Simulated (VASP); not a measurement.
All values below come from vdW-DF2, VASP's PBE PAW potentials (set 64) (plane waves; VASP 6.6.1).

VASP input:

INCAR:
```
! general
SYSTEM    =  Cd
PREC      =  Accurate
ENCUT     =  520
LREAL     =  .FALSE.
LASPH     =  .TRUE.

! electronic loop
EDIFF     =  1E-7
NELM      =  100
ALGO      =  Normal
LMAXMIX   =  4

! smearing
ISMEAR    =  -5

! functional
GGA       =  ML
LUSE_VDW  =  .TRUE.
AGGAC     =  0.0
ZAB_VDW   =  -1.8867

! ions
ISIF      =  2

! output
LWAVE     =  .FALSE.
LCHARG    =  .TRUE.
LORBIT    =  11
NEDOS     =  601
```

File POSCAR:
```
Cd
5.8272370
  0.3017901265  -0.5227159125   0.0000000000
  0.3017901265   0.5227159125   0.0000000000
  0.0000000000   0.0000000000   0.9999999577
Cd
2
Cartesian
  0.3017901265   0.1742389860   0.2499999894
  0.3017901265  -0.1742389860   0.7499999682
```

File KPOINTS:
```
Automatic
0
gamma
13 13 7
```

POTCAR, in this order: Cd (PBE.64 set). Program: vasp_std.

Task: What will the output report for the number of irreducible k-points (NKPTS), largest plane-wave count, number of space-group operations, FFT grid (NGX, NGY, NGZ)?

Result: 
number of irreducible k-points (NKPTS): 84
largest plane-wave count: 1713
number of space-group operations: 24
FFT grid (NGX, NGY, NGZ): 28 × 28 × 48

The compound is Cd in the hcp structure. It was relaxed first, which changed the volume by +44 %.
